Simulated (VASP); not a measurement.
Data:

```cif
data_Mg8Si4
_chemical_formula_sum 'Mg8 Si4'
_space_group_name_H-M_alt 'Fm-3m'
_space_group_IT_number 225
_space_group_name_Hall '-F 4 2 3'
_cell_length_a 6.32835
_cell_length_b 6.32835
_cell_length_c 6.32835
_cell_angle_alpha 90.000
_cell_angle_beta 90.000
_cell_angle_gamma 90.000
loop_
_atom_site_label
_atom_site_type_symbol
_atom_site_symmetry_multiplicity
_atom_site_Wyckoff_symbol
_atom_site_fract_x
_atom_site_fract_y
_atom_site_fract_z
_atom_site_occupancy
Mg1 Mg 8 c 0.25000 0.25000 0.25000 1
Si1 Si 4 a 0.00000 0.00000 0.00000 1
```
(The calculation used a cell of 3 atoms; values per cell refer to that cell.)

Method: r2SCAN meta-GGA, VASP's PBE PAW potentials (set 64) (plane waves; VASP). Run with 480 eV cut-off, 6×6×6 Γ-centred mesh, Gaussian smearing of 0.050 eV, potentials Mg Si.

Each relaxation starts from this cell; other phases were not tried.

The cell is relaxed at 1 GPa. What happens?

The volume per atom goes from 21.12 to 20.77 Å³ (-1.7 %), and the cell becomes a = b = c = 6.293 Å, α = β = γ = 90.00°, space group Fm-3m. The gap on the mesh goes from 0.44 to 0.42 eV.

The cell is relaxed at 30 GPa. What happens?

The volume per atom goes from 21.12 to 15.82 Å³ (-25.1 %), and the cell becomes a = 5.747 Å, b = 5.747 Å, c = 5.747 Å, α = 90.00°, β = 90.00°, γ = 90.00°, space group Fm-3m. The gap on the mesh, 0.44 eV at the start, closes.

Failed runs are left out, and for metals the shear rows, which the mesh's noise covers.

The compound is Mg2Si in the antifluorite structure.
